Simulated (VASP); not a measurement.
# Mo2SeS3 (an interface model) in VASP: a series of runs

The runs below take Mo2SeS3 (an interface model) through single point, relaxation of the atoms, with PBEsol+D3(BJ).

Everything below comes from runs of VASP 6.6.1. Logs are shortened: lines on timing, memory, paths and dates and some standing lists are left out, and cuts for length are marked.

## 1. The structure

The cell holds a interface, 6 atoms: a = 3.176 Å, b = 3.176 Å, c = 24.520 Å, α = 90.00°, β = 90.00°, γ = 120.00°.

The cell was built by a generator and needn't be a form met in nature.

## 2. Single point, PBEsol+D3(BJ)

INCAR reads:

```
SYSTEM = Mo2SeS3
PREC     = Accurate       ! precision mode
ENCUT    = 520            ! plane-wave cutoff, eV
EDIFF    = 1E-6           ! SCF threshold, eV
ISMEAR   = 0              ! smearing method
SIGMA    = 0.04           ! smearing width, eV
LREAL    = .False.        ! projectors in reciprocal space
LASPH    = .True.         ! aspherical terms in the spheres
NELM     = 100            ! most SCF steps
ALGO     = Fast           ! electronic algorithm
ISIF     = 2              ! what is computed and relaxed
LWAVE    = .False.        ! write WAVECAR
LCHARG   = .False.        ! write CHGCAR
LDIPOL   = .True.       
IDIPOL   = 3            
DIPOL    = 0.5 0.5 0.499
GGA      = PS             ! functional
IVDW     = 12             ! dispersion correction
NBANDS   = 35             ! bands
```

KPOINTS reads:

```
Automatic mesh
0
Gamma
  12 12 1
  0 0 0
```

POSCAR reads:

```
Mo2SeS3
1.0
    3.1756097327      0.0000000000      0.0000000000
   -1.5878048663      2.7501587011      0.0000000000
    0.0000000000      0.0000000000     24.5200000000
S Mo Se
3 2 1
Direct
    0.6666666667      0.3333333333      0.3179512818
    0.6666666667      0.3333333333      0.4436300643
    0.0000000000      0.0000000000      0.5519639591
    0.3333333333      0.6666666667      0.3809287175
    0.3333333333      0.6666666667      0.6141282534
    0.0000000000      0.0000000000      0.6836489474
```

Potentials or basis: VASP PAW PBE potentials, release 64 (S, Mo_sv, Se).

Started as:

```console
> cat potpaw_PBE.64/S/POTCAR potpaw_PBE.64/Mo_sv/POTCAR potpaw_PBE.64/Se/POTCAR > POTCAR
> mpirun -np 1 vasp_std > vasp.out
```

OUTCAR:

```text
SYSTEM = Mo2SeS3
   PREC = Accurate
   ENCUT = 520
   EDIFF = 1E-6
   ISMEAR = 0
   LREAL = .False.
   LASPH = .True.
   NELM = 100
   ISIF = 2
   GGA = PS
   IVDW = 12
 IVDW          = 12

 ion  position               nearest neighbor table
   1  0.667  0.333  0.318-   4 2.40   4 2.40   4 2.40
   2  0.667  0.333  0.444-   4 2.39   4 2.39   4 2.39
   3  0.000  0.000  0.552-   5 2.38   5 2.38   5 2.38
   4  0.333  0.667  0.381-   2 2.39   2 2.39   2 2.39   1 2.40   1 2.40   1 2.40
   5  0.333  0.667  0.614-   3 2.38   3 2.38   3 2.38   6 2.50   6 2.50   6 2.50
   6  0.000  0.000  0.684-   5 2.50   5 2.50   5 2.50

  LATTYP: Found a hexagonal cell.
 ALAT       =     3.1756097327
 C/A-ratio  =     7.7213518234

  Lattice vectors:

 A1 = (   3.1756097327,   0.0000000000,   0.0000000000)
 A2 = (  -1.5878048663,   2.7501587011,   0.0000000000)
 A3 = (   0.0000000000,   0.0000000000,  24.5200000000)

Analysis of symmetry for initial positions (statically):
=====================================================================
 Subroutine PRICEL returns:
 Original cell was already a primitive cell.

 Routine SETGRP: Setting up the symmetry group for a
 hexagonal supercell.

 Subroutine GETGRP returns: Found  6 space group operations
 (whereof  6 operations were pure point group operations)
 out of a pool of 24 trial point group operations.

The static configuration has the point symmetry C_3v.

Analysis of symmetry for dynamics (positions and initial velocities):
=====================================================================
 Subroutine PRICEL returns:
 Original cell was already a primitive cell.

 Routine SETGRP: Setting up the symmetry group for a
 hexagonal supercell.

 Subroutine GETGRP returns: Found  6 space group operations
 (whereof  6 operations were pure point group operations)
 out of a pool of 24 trial point group operations.

The dynamic configuration has the point symmetry C_3v.

 Subroutine INISYM returns: Found  6 space group operations
 (whereof  6 operations are pure point group operations),
 and found     1 'primitive' translations

----------------------------------------------------------------------------------------

                                     Primitive cell

  volume of cell :     214.1437

  direct lattice vectors                    reciprocal lattice vectors
     3.175609733  0.000000000  0.000000000     0.314900156  0.181807690  0.000000000
    -1.587804866  2.750158701  0.000000000     0.000000000  0.363615380  0.000000000
     0.000000000  0.000000000 24.520000000     0.000000000  0.000000000  0.040783034

  length of vectors
     3.175609733  3.175609733 24.520000000     0.363615380  0.363615380  0.040783034

  position of ions in fractional coordinates (direct lattice)
     0.666666667  0.333333333  0.317951282
     0.666666667  0.333333333  0.443630064
     0.000000000  0.000000000  0.551963959
     0.333333333  0.666666667  0.380928717
     0.333333333  0.666666667  0.614128253
     0.000000000  0.000000000  0.683648947

  ion indices of the primitive-cell ions
   primitive index   ion index
                 1           1
                 2           2
                 3           3
                 4           4
                 5           5
                 6           6

----------------------------------------------------------------------------------------

 KPOINTS: Automatic mesh

Automatic generation of k-mesh.
 Grid dimensions read from file:
 generate k-points for:   12   12    1

 Generating k-lattice:

  Cartesian coordinates                     Fractional coordinates (reciprocal lattice)
     0.026241680  0.015150641  0.000000000     0.083333333 -0.000000000  0.000000000
     0.000000000  0.030301282  0.000000000     0.000000000  0.083333333  0.000000000
     0.000000000  0.000000000  0.040783034     0.000000000  0.000000000  1.000000000

  Length of vectors
     0.030301282  0.030301282  0.040783034

  Shift w.r.t. Gamma in fractional coordinates (k-lattice)
     0.000000000  0.000000000  0.000000000

 Subroutine IBZKPT returns following result:
 ===========================================

 Found     19 irreducible k-points:

 Following reciprocal coordinates:
            Coordinates               Weight
  0.000000  0.000000  0.000000      1.000000
  0.083333  0.000000  0.000000      6.000000
  0.166667  0.000000  0.000000      6.000000
  0.250000  0.000000  0.000000      6.000000
  0.333333  0.000000  0.000000      6.000000
  0.416667 -0.000000  0.000000      6.000000
[... 11 lines left out ...]
  0.333333  0.250000  0.000000     12.000000
  0.333333  0.333333  0.000000      2.000000
   k-points           NKPTS =     19   k-points in BZ     NKDIM =     19   number of bands    NBANDS=     35
   number of dos      NEDOS =    301   number of ions     NIONS =      6
   total plane-waves  NPLWV = 110592
   dimension x,y,z NGX =    24 NGY =   24 NGZ =  192
   dimension x,y,z NGXF=    48 NGYF=   48 NGZF=  384
   ions per type =               3   2   1
   NGX,Y,Z   is equivalent  to a cutoff of  12.56, 12.56, 13.02 a.u.
   NGXF,Y,Z  is equivalent  to a cutoff of  25.13, 25.13, 26.04 a.u.
 SYSTEM =  Mo2SeS3
   PREC   = accura    normal or accurate (medium, high low for compatibility)
   ISTART =      0    job   : 0-new  1-cont  2-samecut
   ICHARG =      2    charge: 1-file 2-atom 10-const
   ISPIN  =      1    spin polarized calculation?
   LNONCOLLINEAR =      F non collinear calculations
   LSORBIT =      F    spin-orbit coupling
   LASPH  =      T    aspherical Exc in radial PAW
   ENCUT  =  520.0 eV  38.22 Ry    6.18 a.u.   5.90  5.90 45.59*2*pi/ulx,y,z
   NELM   =    100;   NELMIN=  2; NELMDL= -5     # of ELM steps
   EDIFF  = 0.1E-05   stopping-criterion for ELM
   LREAL  =      F    real-space projection
[... 7 lines left out ...]
   TEBEG  =    0.0;   TEEND  =   0.0 temperature during run
   PSTRESS=    0.0 pullay stress
   NELECT =      52.0000    total number of electrons
   NUPDOWN=      -1.0000    fix difference up-down
   EMIN   =  10.00;   EMAX   =-10.00  energy-range for DOS
   EFERMI =   0.00;   METHOD = LEGACY
   ISMEAR =     0;   SIGMA  =   0.04  broadening in eV -4-tet -1-fermi 0-gaus
   EFERMI_NEDOS =   21; number of points for ismear=-14 and -15
   IALGO  =     68    algorithm
   IMIX   =      4    mixing-type and parameters
     AMIX     =   0.40;   BMIX     =  1.00
     AMIX_MAG =   1.60;   BMIX_MAG =  1.00
  volume/ion in A,a.u.               =      35.69       240.85
  Fermi-wavevector in a.u.,A,eV,Ry     =   1.021349  1.930070 14.192969  1.043154
  Thomas-Fermi vector in A             =   2.154969
   LORBIT       =      0    0 simple, 1 ext, 2 COOP (PROOUT), +10 PAW based schemes
   GGA     = PS    functional components
   LHFCALC =     F    Hartree Fock is set to
   AEXX    =    0.0000 exact exchange contribution
   IVDW    =    12    specifies the selected vdW correction
   LEPSILON=     F    determine dielectric tensor
   LRPA    =     F    only Hartree local field effects (RPA)
 non-spin polarized calculation
 RMM-DIIS sequential band-by-band and
 Gauss-broadening in eV      SIGMA  =   0.04
  energy-cutoff  :      520.00
  volume of cell :      214.14
 maximum number of plane-waves:      5810
 NGX is ok and might be reduce to    24
   NGX = 11   NGY = 11   NGZ = 91

 dipolmoment           0.000000      0.000000      0.000031 electrons x Angstroem

 number of electron      51.9999999 magnetization

 dipolmoment           0.000000      0.000000     -0.033854 electrons x Angstroem

 Free energy of the ion-electron system (eV)
  ---------------------------------------------------
  ext. energy  EPLUGINS =         0.00000000
  ---------------------------------------------------
  free energy    TOTEN  =       -45.85172658 eV

  energy without entropy =      -45.85172658  energy(sigma->0) =      -45.85172658

 E-fermi :   1.9220     XC(G=0):  -5.9212

 val. band max:        1.5908594743   @ k =   0.0000   0.0000   0.0000
 cond. band min:       2.2797943248   @ k =   0.3333   0.3333   0.0000
 fundamental gap:      0.6889348505
 Fermi energy:         1.9220426154

 k-point     1 :       0.0000    0.0000    0.0000
  band No.  band energies     occupation
      1     -60.0801      2.00000
      2     -59.9959      2.00000
      3     -34.2733      2.00000
      4     -34.2371      2.00000
      5     -34.0518      2.00000
      6     -34.0518      2.00000
[... 27 lines left out ...]
     34       4.0313      0.00000
     35       6.7021      0.00000

 k-point     2 :       0.0833    0.0000    0.0000
  band No.  band energies     occupation
      1     -60.0775      2.00000
      2     -59.9932      2.00000
      3     -34.2680      2.00000
      4     -34.2317      2.00000
      5     -34.0787      2.00000
      6     -34.0579      2.00000
[... 27 lines left out ...]
     34       3.9735      0.00000
     35       5.7739      0.00000

 k-point     3 :       0.1667    0.0000    0.0000
  band No.  band energies     occupation
      1     -60.0702      2.00000
      2     -59.9860      2.00000
      3     -34.2535      2.00000
      4     -34.2168      2.00000
      5     -34.1517      2.00000
      6     -34.0745      2.00000
[... 27 lines left out ...]
     34       4.2984      0.00000
     35       6.1200      0.00000

 k-point     4 :       0.2500    0.0000    0.0000
  band No.  band energies     occupation
      1     -60.0604      2.00000
      2     -59.9761      2.00000
      3     -34.2501      2.00000
      4     -34.2337      2.00000
      5     -34.1965      2.00000
      6     -34.1552      2.00000
[... 27 lines left out ...]
     34       4.7139      0.00000
     35       6.7355      0.00000

 k-point     5 :       0.3333    0.0000    0.0000
  band No.  band energies     occupation
      1     -60.0505      2.00000
      2     -59.9662      2.00000
      3     -34.3469      2.00000
      4     -34.2515      2.00000
      5     -34.2138      2.00000
      6     -34.1760      2.00000
[... 448 lines left out ...]
 k-point    17 :       0.2500    0.2500    0.0000
  band No.  band energies     occupation
      1     -60.0406      2.00000
      2     -59.9563      2.00000
      3     -34.3708      2.00000
      4     -34.2749      2.00000
      5     -34.2163      2.00000
      6     -34.1939      2.00000
[... 27 lines left out ...]
     34       5.3700      0.00000
     35       7.9288      0.00000

 k-point    18 :       0.3333    0.2500    0.0000
  band No.  band energies     occupation
      1     -60.0369      2.00000
      2     -59.9526      2.00000
      3     -34.3758      2.00000
      4     -34.2797      2.00000
      5     -34.2551      2.00000
      6     -34.1866      2.00000
[... 27 lines left out ...]
     34       5.5168      0.00000
     35       7.1956      0.00000

 k-point    19 :       0.3333    0.3333    0.0000
  band No.  band energies     occupation
      1     -60.0356      2.00000
      2     -59.9513      2.00000
      3     -34.3474      2.00000
      4     -34.2998      2.00000
      5     -34.2507      2.00000
      6     -34.2058      2.00000
[... 27 lines left out ...]
     34       5.6591      0.00000
     35       7.2518      0.00000

------------------------ aborting loop because EDIFF is reached ----------------------------------------

 vacuum level on the upper side and lower side of the slab       (xc-potential included)        -0.437         0.213

 Edisp (eV)   -1.98498

 E8    (eV) :    -1.2873

  FORCE on cell =-STRESS in cart. coord.  units (eV):
  Direction    XX          YY          ZZ          XY          YZ          ZX
  --------------------------------------------------------------------------------------
  -------------------------------------------------------------------------------------
  Total      -1.48164    -1.48164     0.06133    -0.00000     0.00000     0.00000
  in kB     -11.08528   -11.08528     0.45884    -0.00000     0.00000     0.00000
  external pressure =       -7.24 kB  Pullay stress =        0.00 kB

 VOLUME and BASIS-vectors are now :
 -----------------------------------------------------------------------------
  energy-cutoff  :      520.00
  volume of cell :      214.14
      direct lattice vectors                 reciprocal lattice vectors
     3.175609733  0.000000000  0.000000000     0.314900156  0.181807690  0.000000000
    -1.587804866  2.750158701  0.000000000     0.000000000  0.363615380  0.000000000
     0.000000000  0.000000000 24.520000000     0.000000000  0.000000000  0.040783034

 POSITION                                       TOTAL-FORCE (eV/Angst)
 -----------------------------------------------------------------------------------
      1.58780      0.91672      7.79617         0.000000      0.000000     -0.001570
      1.58780      0.91672     10.87781        -0.000000     -0.000000     -0.001355
      0.00000      0.00000     13.53416        -0.000000      0.000000     -0.002039
     -0.00000      1.83344      9.34037         0.000000      0.000000     -0.002718
     -0.00000      1.83344     15.05842         0.000000      0.000000     -0.040613
      0.00000      0.00000     16.76307        -0.000000      0.000000      0.048295
 -----------------------------------------------------------------------------------
    total drift:                                0.000000     -0.000000      0.000165

  FREE ENERGIE OF THE ION-ELECTRON SYSTEM (eV)
  ---------------------------------------------------
  free  energy   TOTEN  =       -47.8367048336 eV

  energy  without entropy=      -47.8367048336  energy(sigma->0) =      -47.83670483

 vacuum level on the upper side and lower side of the slab         5.922         6.620
```

Run time: 1.7 min. Hardware: 1 thread of Intel Xeon 6975P-C (Granite Rapids), shared host; peak memory 0.41 GiB.

Results:

```
Free energy                : -47.8367 eV
Largest force              : 0.048 eV/Å
Band gap on the k mesh     : 0.69 eV, indirect (least direct gap 1.64 eV)
Dispersion energy per atom : -0.331 eV
```

Forces in eV/Å, atoms in the order of the input:
```
S    0.000  0.000 -0.002
S    0.000  0.000 -0.001
S    0.000  0.000 -0.002
Mo   0.000  0.000 -0.003
Mo   0.000  0.000 -0.041
Se   0.000  0.000  0.048
```

Levels at points of the mesh, in eV from the valence-band top:
| k point | band 24 | band 25 | band 26 | band 27 | band 28 | band 29 |
| --- | --- | --- | --- | --- | --- | --- |
| (0.00, 0.00, 0.00) | -2.08 | -1.24 | 0.00 | 1.77 | 1.77 | 2.03 |
| (0.50, 0.00, 0.00) | -1.74 | -1.56 | -1.38 | 1.31 | 1.38 | 1.76 |

Caveat: the PAW data sets were made with another functional, which shifts forces and pressure a little. Expect the measured gap to be larger: semilocal functionals such as PBEsol lack the derivative discontinuity.

## 3. Relaxation of the atoms, PBEsol+D3(BJ)

INCAR reads:

```
SYSTEM = Mo2SeS3
PREC = Accurate
ENCUT = 520
EDIFF = 1E-6
ISMEAR = 0
SIGMA = 0.04
LREAL = .False.
LASPH = .True.
NELM = 100
ALGO = Fast
ISIF = 2
LWAVE = .False.
LCHARG = .False.
LDIPOL = .True.
IDIPOL = 3
DIPOL = 0.5 0.5 0.499
GGA = PS
IVDW = 12
IBRION = 2
NSW = 90
EDIFFG = -0.006
```

KPOINTS is that of step 2.

POSCAR reads:

```
Mo2SeS3
1.0
    3.1756097501      0.0000000000      0.0000000000
   -1.5878048750      2.7501586860      0.0000000000
    0.0000000000      0.0000000000     24.5200000000
S Mo Se
3 2 1
Selective dynamics
Direct
    0.6666670000      0.3333330000      0.3058727569  F F T
    0.6666670000      0.3333330000      0.4331158238  T T T
    0.0000000000      0.0000000000      0.5636215334  F F T
    0.3333330000      0.6666670000      0.3694942904  T T T
    0.3333330000      0.6666670000      0.6260195759  T T T
    0.0000000000      0.0000000000      0.6941272431  T T T
```

Potentials or basis: VASP PAW PBE potentials, release 64 (S, Mo_sv, Se).

Started as:

```console
> cat potpaw_PBE.64/S/POTCAR potpaw_PBE.64/Mo_sv/POTCAR potpaw_PBE.64/Se/POTCAR > POTCAR
> mpirun -np 1 vasp_std > vasp.out
```

Run time: 10 min. Hardware: 1 thread of Intel Xeon 6975P-C (Granite Rapids), shared host; peak memory 0.43 GiB.

It converged, with:

```yaml
Free_energy: -47.8366 eV
Energy_gained_by_relaxing: 12.4 meV/atom
Ionic_steps: 21
Band_gap_on_the_k_mesh: 0.67 eV, indirect (least direct gap 1.64 eV)
Dispersion_energy_per_atom: -0.331 eV
```

Step by step:
```
step  energy change (eV)  largest force (eV/Å)  pressure (GPa)
   1              0.0000                0.6234           -1.07
   2             -0.0106                0.6032           -1.23
   3             -0.0147                0.3427           -1.19
   4             -0.0185                0.0895           -1.27
   5             -0.0186                0.0737           -1.27
   6             -0.0195                0.0743           -1.27
   7             -0.0221                0.0805           -1.27
   8             -0.0274                0.0934           -1.29
   9             -0.0373                0.1197           -1.31
  10             -0.0545                0.1729           -1.33
  11             -0.0704                0.2721           -1.30
  12             -0.0719                0.2109           -1.19
  13             -0.0740                0.1175           -0.88
  14             -0.0744                0.0585           -0.82
  15             -0.0745                0.0273           -0.79
  16             -0.0745                0.0283           -0.78
  17             -0.0745                0.0134           -0.76
  18             -0.0746                0.0115           -0.74
  19             -0.0746                0.0094           -0.74
  20             -0.0746                0.0103           -0.74
  21             -0.0746                0.0050           -0.74
```

Final structure:
```yaml
crystal:
  lattice:
    - [3.17561, 0.00000, 0.00000]
    - [-1.58780, 2.75016, 0.00000]
    - [0.00000, 0.00000, 24.52000]
  atoms:
    - { symbol: S, position: [0.66667, 0.33333, 0.31826] }
    - { symbol: S, position: [0.66667, 0.33333, 0.44392] }
    - { symbol: S, position: [0.00000, 0.00000, 0.55163] }
    - { symbol: Mo, position: [0.33333, 0.66667, 0.38123] }
    - { symbol: Mo, position: [0.33333, 0.66667, 0.61378] }
    - { symbol: Se, position: [0.00000, 0.00000, 0.68342] }
```

Levels at points of the mesh, in eV from the valence-band top:
```tsv
k point	band 24	band 25	band 26	band 27	band 28	band 29
(0.00, 0.00, 0.00)	-2.09	-1.25	0.00	1.74	1.74	2.01
(0.50, 0.00, 0.00)	-1.76	-1.58	-1.40	1.29	1.37	1.73
```

Caveat: the PAW data sets were made with another functional, which shifts forces and pressure a little.
